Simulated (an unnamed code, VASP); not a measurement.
## Cross-check of Ta (generalised stacking fault on (110) of Ta) between VASP and the unnamed code

Aim: how closely do two programs agree when they are given the same cell, functional and k mesh? Of the first pair: The structure shown is the start of the unnamed-code relaxation below; VASP solves that cell, so the two are compared at the walk's first step.

Program: the unnamed code. Level of theory: plane waves, with VASP 6.6.1 beside it; PBE. Results are calculated unless marked as measured.

### Step 1. The structure

The cell holds 12 atoms: 12 Ta. Cell: a = 2.875 Å, b = 2.875 Å, c = 28.254 Å, α = 91.5°, β = 85.6°, γ = 109.5°. It derives from Ta. 48 atoms of Ta, stacked on (1 1 0); one fault a cell: the periodic image above is shifted rigidly by 2.156 A along the in-plane vector of length 2.875 A (1/2<111>); atoms relaxed along the normal alone with the MACE-MP-0b2 potential. Lattice constants are starting values near those of PBE. Folded to one surface cell (a quarter of the atoms). The structure's axis is c.

### Step 2. The unnamed code: relaxation, PBE

The unnamed code runs on its default PAW (the set named soft_2) files.

The two programs are compared at the cell with which this relaxation starts, whose forces are those of its first step.

input.yaml

```yaml
crystal:
  lattice:
    - [2.8752, 0.0, 0.0]
    - [-0.9584, 2.71077, 0.0]
    - [2.1564, 0.0, 28.17113]
  atoms:
    - { symbol: Ta, position: [0.86598, 0.0, 0.17869] }
    - { symbol: Ta, position: [0.30354, 0.5, 0.26194] }
    - { symbol: Ta, position: [0.74146, 0.0, 0.34471] }
    - { symbol: Ta, position: [0.17924, 0.5, 0.42768] }
    - { symbol: Ta, position: [0.61684, 0.0, 0.51087] }
    - { symbol: Ta, position: [0.05438, 0.5, 0.59416] }
    - { symbol: Ta, position: [0.49188, 0.0, 0.67748] }
    - { symbol: Ta, position: [0.92942, 0.5, 0.76077] }
    - { symbol: Ta, position: [0.36702, 0.0, 0.84396] }
    - { symbol: Ta, position: [0.8048, 0.5, 0.92693] }
    - { symbol: Ta, position: [0.24272, 0.0, 0.0097] }
    - { symbol: Ta, position: [0.68028, 0.5, 0.09295] }
kpoints:
  mp_grid: { grid: [10, 10, 1] }
hamiltonian:
  xc: pbe
scf:
  occupations: { method: fermi_dirac, width: 0.1 }
output:
  forces: true
relax:
  f_tol: 0.05
  max_steps: 120
  constraints: [{ sites: [0, 1, 2, 3, 4, 5, 6, 7, 8, 9, 10, 11], fix: xy }]
```

Run with:

```sh
$ dft run input.yaml --threads 6 --pin off --max-ram 102400MiB --backend cuda --events-out ev --progress --plain --runs-dir out
```

Numbers of over 12 decimals in the logs are rounded to 6 here.

Log:

```text
Engine: dft, x86_64-unknown-linux-gnu
Pseudopotentials: kind: paw
Pseudopotential: Ta, paw, valence charge 13, recommended cutoff 420 eV (normal), Ta.paw
Functional definition: PBE
  parameter kappa = 0.804
  parameter beta = 0.066725
  exchange = pbe_x(kappa = kappa, mu = beta*pi^2/3)
  correlation = pbe_c(beta = beta)
device memory: the entry about to start is reckoned to put 10.0 GiB on a device that reports 55.5 GiB free
GPU FFT provider: cuFFT
GPU libraries: cuBLAS 13.8.2, cuFFT 12.4.0, cuSOLVER 12.3.4
Crystal: 12 atoms, lattice volume = 219.566 Å³
Basis set: ecut = 420 eV, 4305 PW (Γ), exchange–correlation on 40×40×384 points (8 copies of the dense FFT grid, shifted against one another)
Bands: 94, of which v1, the nominal top of the filled ones, is band 78 counted from 1 (77 counted from 0)
Symmetry: 2 space group operations
Space group: P-1 (ITA 2), of the structure as read, at distance tolerance 6.0e-5 Å
k-points: 52 of 100
Non-local potential: Ta, projectors of the file, l = 0: 3, l = 1: 2, l = 2: 2, l = 3: 1
PAW form: soft (Blöchl's): semilocal exchange-correlation on the pseudo side does not see the compensation charge
PAW one-centre angular grid: Ta, 590 points (default); XC on 64 Gauss nodes
Initial density: superposition of atomic densities (neutral atoms: chi_scale 0, normalization atom), corrected by the library's trained network
Initial wavefunctions: pseudopotential atomic-orbital guess
GPU buffer pool allocated for 76800 grid points (all kernels)
GPU transforms: local potential and band sums: pruned to the plane-wave sphere, on 20×20×192
Functional: x = pbe(κ = 0.804, μ = 0.219515), c = pbe(β = 0.066725)
SCF iter   1: F=—  HF=-119187.054189 eV  |F-HF|=—  |Δ(HF+E_count)|=         —  Δρ=3.93e-3  dr2=2.35e0  ethr=1.77e-3  ⟨swp⟩=5.7  Hψ=19668  notcnv=0
preconditioner: auto → Kerker (q_TF=auto, 2.577 Å⁻¹)  [metal: Δε(μ)=0.004 eV  Ē_g=4.180 eV  σ=0.100 eV  W_gap=0.01  n_scr=64 (ndim 8)  ℏωp=19.4 eV  f_vac=0.000  D(μ)=14.87/eV (n_scr^D=164)]
SCF iter   2: F=—  HF=-119187.043238 eV  |F-HF|=—  |Δ(HF+E_count)|=   1.10e-2  Δρ=2.11e-3  dr2=5.51e-1  ethr=1.50e-3  ⟨swp⟩=1.0  Hψ=5669  notcnv=0
SCF iter   3: F=—  HF=-119187.040929 eV  |F-HF|=—  |Δ(HF+E_count)|=   2.31e-3  Δρ=4.26e-4  dr2=5.20e-4  ethr=3.53e-4  ⟨swp⟩=1.0  Hψ=4888  notcnv=0
SCF iter   4: F=—  HF=-119187.040842 eV  |F-HF|=—  |Δ(HF+E_count)|=   8.70e-5  Δρ=6.25e-5  dr2=6.20e-5  ethr=3.33e-7  ⟨swp⟩=2.1  Hψ=6443  notcnv=0
iter 5 did not close the SCF: its close was put off for the readings that it lacked (scf_convergence_deferred on its scf_iter line)
SCF iter   5: F=-119187.040840 eV  HF=-119187.040841 eV  |F-HF|=9.96e-7  |Δ(HF+E_count)|=   1.32e-6  Δρ=2.18e-5  dr2=1.63e-6  ethr=3.98e-8  ⟨swp⟩=1.1  Hψ=4917  notcnv=0
SCF iter   6: F=-119187.040841 eV  HF=-119187.040841 eV  |F-HF|=3.34e-8  |Δ(HF+E_count)|=   1.11e-7  Δρ=4.86e-6  dr2=6.21e-8  ethr=1.04e-9  ⟨swp⟩=1.7  Hψ=11691  notcnv=0
SCF 1 converged in 6 iterations: F = -119187.040841 eV  dr2 = 6.21e-8
  greatest PAW one-centre occupation: 0.999 electrons in one spin orbital (limit 2), on the Ta atom at site 9 (counted from 0), in its partial waves of l = 0
relax step   1: F+E_penalty+E_count = -119187.04084062 eV  Δ(F+E_penalty+E_count) = +0.000e0 eV  max|allowed force component| = 1.423e-1 eV/Å  Δτ_max = 0.0000 Å  (6 SCF iters, dr2 threshold 6.25e-5 eV, accepted)
[...]
relax step   2: F+E_penalty+E_count = -119187.03338404 eV  Δ(F+E_penalty+E_count) = +7.457e-3 eV  max|allowed force component| = 2.880e-1 eV/Å  Δτ_max = 0.0302 Å  (6 SCF iters, rejected (line search))
[...]
relax step   3: F+E_penalty+E_count = -119187.04290931 eV  Δ(F+E_penalty+E_count) = -2.069e-3 eV  max|allowed force component| = 3.242e-3 eV/Å  Δτ_max = 0.0096 Å  (6 SCF iters, accepted)
SCF converged after 6 iterations
Free energy (F): -119187.042909 eV
Harris-Foulkes:  -119187.042909 eV  (|F-HF|=1.02e-8)
Internal energy: -119186.544635 eV  (E = F + TS)
E sigma→0 (E₀):  -119186.793772 eV
Entropy (-TS):   -0.498274 eV (-41.523 meV/atom)
Fermi energy:    18.339131 eV
--- Per-component energies (eV) ---
  E_band       = -1293.779674
  E_kinetic    = 4387.979677
  E_local      = -6693.851190  (includes V_loc(G=0)·N_el)
  E_nonlocal   = 176.524579
  E_hartree    = 2318.801846
  E_xc         = -2620.266800
  E_vxc        = -2446.889707  (∫ρ·V_xc dr)
  E_paw        = -100759.140137  (= ΣΔE_a)
  E_vpaw       = -1355.149649  (= ΣTr[D̂ρ^β])
  E_aug_tail   = 0.001630  (compensation charges beyond the density's cutoff)
  E_ewald      = -15996.594241
  E_smearing   = -0.498274  (= −TS)
  E_closure    = -0.000000  (closes the sum)
  Σ components = -119187.042909   (vs F -119187.042909, Δ=0.00e0)
--- Forces (eV/Å), atoms counted from 1 ---
  atom   1  Ta     0.43490579     0.25619949     0.00228968
  atom   2  Ta    -0.07608365    -0.11126069     0.00324160
  atom   3  Ta     0.00426247     0.03173539    -0.00077053
  atom   4  Ta     0.01082459    -0.00986543     0.00083346
  atom   5  Ta    -0.00496913    -0.00065107    -0.00019940
  atom   6  Ta     0.00651809     0.00394624     0.00063857
  atom   7  Ta    -0.00651809    -0.00394624    -0.00063857
  atom   8  Ta     0.00496913     0.00065107     0.00019940
  atom   9  Ta    -0.01082459     0.00986543    -0.00083346
  atom  10  Ta    -0.00426247    -0.03173539     0.00077053
  atom  11  Ta     0.07608365     0.11126069    -0.00324160
  atom  12  Ta    -0.43490579    -0.25619949    -0.00228968
  max |Σ_I F_I| component: 0.00e0 eV/Å
--- Relaxed structure (3 steps of the walk, 2 accepted, 0 SCFs on fresh bases) ---
  F+E_penalty+E_count = -119187.04290931 eV   max|allowed force component| = 3.242e-3 eV/Å
  atoms:
    - { symbol: Ta, position: [0.865725, 0.0, 0.179029] }
    - { symbol: Ta, position: [0.303629, 0.5, 0.261822] }
    - { symbol: Ta, position: [0.741513, 0.0, 0.344640] }
    - { symbol: Ta, position: [0.179050, 0.5, 0.427933] }
    - { symbol: Ta, position: [0.616678, 0.0, 0.511086] }
    - { symbol: Ta, position: [0.054327, 0.5, 0.594230] }
    - { symbol: Ta, position: [0.491933, 0.0, 0.677410] }
    - { symbol: Ta, position: [0.929582, 0.5, 0.760554] }
    - { symbol: Ta, position: [0.367210, 0.0, 0.843707] }
    - { symbol: Ta, position: [0.804747, 0.5, 0.927000] }
    - { symbol: Ta, position: [0.242631, 0.0, 0.00981817] }
    - { symbol: Ta, position: [0.680535, 0.5, 0.092611] }
```

Elapsed: 14 s, on 1 × NVIDIA H100 80GB HBM3 with 6 threads of AMD EPYC 7R13 (Zen 3), shared host; peak memory 1.1 GiB.

### Step 3. VASP: single point, PBE, start cell, pair 1

The same cell, functional, mesh and smearing now go to VASP, with its own data sets.

Lines of VASP's logs that name or quote its potential files are left out.

INCAR

```
SYSTEM = Ta
PREC = Accurate
ENCUT = 400
EDIFF = 1E-06
NELM = 120
ISMEAR = -1
SIGMA = 0.1
LREAL = .FALSE.
ALGO = Normal
GGA = PE
NBANDS = 81
LASPH = .TRUE.
LORBIT = 11
LWAVE = .FALSE.
LCHARG = .FALSE.
ISIF = 2
GGA_COMPAT = .FALSE.
KPAR = 2
```

POSCAR

```
Ta
1.0
    2.8752000000      0.0000000000      0.0000000000
   -0.9584000000      2.7107700000      0.0000000000
    2.1564000000      0.0000000000     28.1711300000
Ta
12
Direct
    0.8659824792      0.0000000000      0.1786900277
    0.3035480636      0.5000055335      0.2619383745
    0.7414676390      0.0000000000      0.3447098146
    0.1792422139      0.5000055335      0.4276795074
    0.6168480373      0.0000000000      0.5108692836
    0.0543816741      0.5000055335      0.5941602272
    0.4918903235      0.0000000000      0.6774795686
    0.9294239603      0.5000055335      0.7607705122
    0.3670297836      0.0000000000      0.8439602884
    0.8048043586      0.5000055335      0.9269299812
    0.2427239340      0.0000000000      0.0097014213
    0.6802895184      0.5000055335      0.0929497681
```

KPOINTS

```
Automatic mesh
0
Gamma
10 10 1
0 0 0
```

PAW data sets: Ta_pv (PBE family, release 64).

Run with:

```sh
$ mpirun -np 2 vasp_std
```

Log:

```text
[banner, memory and clock lines left out]
running    2 mpi-ranks, on    1 nodes
 distrk:  each k-point on    1 cores,    2 groups
 distr:  one band on    1 cores,    1 groups

 POSCAR found type information on POSCAR Ta
 POSCAR found :  1 types and      12 ions
 LDA part: xc-table for (Slater+PW92), standard interpolation
 POSCAR, INCAR and KPOINTS ok, starting setup
 FFT: planning ... GRIDC
 FFT: planning ... GRID_SOFT
 FFT: planning ... GRID
 WAVECAR not read
 entering main loop
       N       E                     dE             d eps       ncg     rms          rms(c)
DAV:   1     0.128782233688E+04    0.12878E+04   -0.62707E+04  8440   0.142E+03
DAV:   2    -0.775148801067E+02   -0.13653E+04   -0.13265E+04  9040   0.467E+02
DAV:   3    -0.145337495820E+03   -0.67823E+02   -0.64014E+02 10522   0.906E+01
DAV:   4    -0.147414747172E+03   -0.20773E+01   -0.20335E+01  9984   0.139E+01
DAV:   5    -0.147488917658E+03   -0.74170E-01   -0.73899E-01 10832   0.213E+00    0.457E+01
DAV:   6    -0.148408759669E+03   -0.91984E+00   -0.28612E+01 10888   0.262E+01    0.250E+01
DAV:   7    -0.551037020845E+03   -0.40263E+03   -0.34158E+03 13142   0.122E+02    0.761E+01
DAV:   8    -0.198794837845E+03    0.35224E+03   -0.46968E+02 10516   0.500E+01    0.328E+01
DAV:   9    -0.137735541606E+03    0.61059E+02   -0.27711E+02 11776   0.274E+01    0.136E+01
DAV:  10    -0.141923556992E+03   -0.41880E+01   -0.13183E+02 10840   0.208E+01    0.611E+00
DAV:  11    -0.142020703303E+03   -0.97146E-01   -0.20836E+01 10512   0.126E+01    0.377E+00
DAV:  12    -0.141869652649E+03    0.15105E+00   -0.46270E+00 10656   0.703E+00    0.324E+00
DAV:  13    -0.141919208000E+03   -0.49555E-01   -0.40036E-01 10096   0.253E+00    0.301E+00
DAV:  14    -0.141892555692E+03    0.26652E-01   -0.64583E-02 10104   0.120E+00    0.251E+00
[...]
DAV:  21    -0.141781463303E+03   -0.24998E-03   -0.42679E-04 10016   0.864E-02    0.242E-01
DAV:  22    -0.141781033680E+03    0.42962E-03   -0.35820E-04 10784   0.791E-02    0.167E-01
DAV:  23    -0.141780649670E+03    0.38401E-03   -0.14377E-03 10984   0.170E-01    0.363E-02
DAV:  24    -0.141780662893E+03   -0.13223E-04   -0.16468E-04  9880   0.445E-02    0.303E-02
DAV:  25    -0.141780655295E+03    0.75978E-05   -0.36325E-05  9584   0.261E-02    0.162E-02
DAV:  26    -0.141780662421E+03   -0.71255E-05   -0.15542E-05  7904   0.195E-02    0.211E-02
DAV:  27    -0.141780654073E+03    0.83475E-05   -0.21996E-05  7416   0.187E-02    0.639E-03
DAV:  28    -0.141780653671E+03    0.40273E-06   -0.25719E-06  6168   0.537E-03
   1 F= -.14178065E+03 E0= -.14153127E+03  d E =-.498776E+00
```

Parts of OUTCAR (step 3):

```text
ion  position               nearest neighbor table
   1  0.866  0.000  0.179-  12 2.78   2 2.87   2 2.87  12 3.02  12 3.24   2 3.32   2 3.32
   2  0.304  0.500  0.262-   3 2.86   3 2.86   1 2.87   1 2.87   3 3.31   3 3.31   1 3.32   1 3.32

  LATTYP: Found a triclinic cell.
 ALAT       =     2.8752000000
 B/A-ratio  =     1.9148551477
 C/A-ratio  =     9.8604985534
 COS(alpha) =     0.0044133193
 COS(beta)  =     0.0591586044
 COS(gamma) =     0.8703878561

 Subroutine GETGRP returns: Found  2 space group operations
 (whereof  1 operations were pure point group operations)

The static configuration has the point symmetry C_1 .
 The point group associated with its full space group is S_2 .

 Found     52 irreducible k-points:

   k-points           NKPTS =     52   k-points in BZ     NKDIM =     52   number of bands    NBANDS=     81

   dimension x,y,z NGX =    20 NGY =   20 NGZ =  192
   dimension x,y,z NGXF=    40 NGYF=   40 NGZF=  384

   ENCUT  =  400.0 eV  29.40 Ry    5.42 a.u.   4.69  4.69 46.07*2*pi/ulx,y,z

   NELECT =     132.0000    total number of electrons

 k-points in reciprocal lattice and weights: Automatic mesh
   0.00000000  0.00000000  0.00000000       0.010
   0.10000000  0.00000000  0.00000000       0.020
   0.20000000  0.00000000  0.00000000       0.020
   0.30000000 -0.00000000  0.00000000       0.020
   0.40000000  0.00000000  0.00000000       0.020
   0.50000000 -0.00000000  0.00000000       0.010
   0.00000000  0.10000000  0.00000000       0.020
   0.10000000  0.10000000  0.00000000       0.020
   0.20000000  0.10000000  0.00000000       0.020
[...]
0.40000000  0.50000000  0.00000000       0.020
   0.50000000  0.50000000  0.00000000       0.010

 average (electrostatic) potential at core
       1 -36.7335       2 -36.6213       3 -36.5830       4 -36.5938       5 -36.5993
       6 -36.6040       7 -36.6040       8 -36.5993       9 -36.5937      10 -36.5830
      11 -36.6213      12 -36.7334

 E-fermi :   5.3884

 k-point     1 :       0.0000    0.0000    0.0000
  band No.  band energies     occupation
    ...
     57       5.3101      1.37275
     58       5.3236      1.31283
     59       5.3465      1.20650
     60       5.3818      1.03296
     61       5.4807      0.56866
     62       5.6385      0.15148
     63       5.7459      0.05449
     64       5.8140      0.02794
     65       5.9400      0.00801
     66       6.0160      0.00375
    ...

 k-point     2 :       0.1000    0.0000    0.0000
  band No.  band energies     occupation
    ...
     58       5.0654      1.92390
     59       5.1179      1.87456
     60       5.1956      1.74591
     61       5.3736      1.07384
     62       5.4453      0.72278
     63       5.5474      0.33864
     64       5.6580      0.12634
     65       5.7396      0.05793
     66       5.7715      0.04246
     67       5.7886      0.03588
    ...

 k-point     3 :       0.2000    0.0000    0.0000
  band No.  band energies     occupation
    ...
     64       5.1642      1.80784
     65       5.2252      1.67293
     66       5.3019      1.40730
     67       5.3643      1.11998
     68       5.3937      0.97315
     69       5.4999      0.49370
     70       5.5345      0.37657
     71       5.5848      0.24591
     72       6.0181      0.00367
     73       7.3169      0.00000
    ...

  Total        0.8710879      1.5379442      1.3871416     -0.6443563      0.0895998      0.7348374
  in kB        6.3563463     11.2224107     10.1220010     -4.7018815      0.6538115      5.3621240
  external PRESSURE =       9.2335860 kB  Pullay stress =       0.0000000 kB

  energy-cutoff  :      400.00
  volume of cell :      219.57
      direct lattice vectors                 reciprocal lattice vectors
     2.875200000  0.000000000  0.000000000     0.347801892  0.122966291 -0.026623000
    -0.958400000  2.710770000  0.000000000     0.000000000  0.368898874  0.000000000
     2.156400000  0.000000000 28.171130000     0.000000000  0.000000000  0.035497334

 POSITION                                       TOTAL-FORCE (eV/Angst)
 -----------------------------------------------------------------------------------
      2.87520      0.00000      5.03390         0.447873      0.274561      0.142370
      0.95840      1.35540      7.37910        -0.077558     -0.113517     -0.056457
      2.87520      0.00000      9.71086         0.004795      0.032444     -0.035319
      0.95840      1.35540     12.04822         0.010368     -0.010445      0.043316
      2.87520      0.00000     14.39177        -0.004636     -0.000414      0.021134
      0.95840      1.35540     16.73817         0.006533      0.003934      0.003606
      2.87520      0.00000     19.08536        -0.006533     -0.003934     -0.003606
      3.83360      1.35540     21.43176         0.004636      0.000414     -0.021134
      2.87520      0.00000     23.77531        -0.010368      0.010445     -0.043316
      3.83360      1.35540     26.11267        -0.004795     -0.032444      0.035319
      0.71880      0.00000      0.27330         0.077558      0.113517      0.056457
      1.67720      1.35540      2.61850        -0.447873     -0.274561     -0.142370
 -----------------------------------------------------------------------------------
    total drift:                                0.000000      0.000000      0.000041

  FREE ENERGIE OF THE ION-ELECTRON SYSTEM (eV)
  ---------------------------------------------------
  free  energy   TOTEN  =      -141.7806536706 eV

  energy  without entropy=     -141.2818773530  energy(sigma->0) =     -141.53126551

 total charge
# of ion       s       p       d       tot
------------------------------------------
    1        0.372   6.163   2.366   8.901
    2        0.369   6.169   2.371   8.910
    3        0.369   6.171   2.373   8.913
    4        0.369   6.171   2.368   8.908
    5        0.369   6.170   2.365   8.904
    6        0.369   6.170   2.364   8.903
    7        0.369   6.170   2.364   8.903
    8        0.369   6.170   2.365   8.904
    9        0.369   6.171   2.368   8.908
   10        0.369   6.171   2.373   8.913
   11        0.369   6.169   2.371   8.910
   12        0.372   6.163   2.366   8.901
--------------------------------------------------
tot          4.435  74.028  28.415 106.878

[... 3 further parts left out ...]
```

The run ends at a pressure of 0.92 GPa, with forces up to 0.54 eV/Å.

### Step 4. Differences

Known differences besides the potentials themselves: the data sets hold 156 valence electrons in the unnamed code (on its default PAW (the set named soft_2) files) and 132 in VASP; the cutoff is 420 eV in the unnamed code and 400 eV in VASP. Total energies have different zeros and are not compared.

Forces on 7 of the 12 atoms, those with the largest forces and the largest differences (eV/Å; atoms numbered as in POSCAR):

```csv
atom,"unnamed code x, y, z","VASP x, y, z"
Ta1,"0.450, 0.274, 0.142","0.448, 0.275, 0.142"
Ta2,"-0.077, -0.114, -0.057","-0.078, -0.114, -0.056"
Ta3,"0.005, 0.032, -0.035","0.005, 0.032, -0.035"
Ta9,"-0.011, 0.010, -0.043","-0.010, 0.010, -0.043"
Ta10,"-0.005, -0.032, 0.035","-0.005, -0.032, 0.035"
Ta11,"0.077, 0.114, 0.057","0.078, 0.114, 0.056"
Ta12,"-0.450, -0.274, -0.142","-0.448, -0.275, -0.142"
```

The forces differ by 0.5 meV/Å r.m.s., which is 0.4 % of the r.m.s. force of 0.134 eV/Å (both taken over all components).

### Step 5. The unnamed code: relaxation, PBE

This run makes the geometry at which the two programs are then compared.

The structure compared here is the end of the unnamed-code relaxation.

This is the run of step 2 again, met here at its other cell.

(Continued in part 2 of 2.)

[Lines on the potential files, build, host, timing and source positions are cut from VASP's logs without a mark.]

[Logs are printed without paths, hosts, clocks, repeated set-up lines and the standing remarks that a program may print on its own settings, such as how far it seeks lower states.]

[Hosts, paths, dates, database ids (printed as entryN), source tags and the programs' standing remarks are cut or masked in the printed files.]

[VASP runs that did not converge can be left out without a line of their own.]
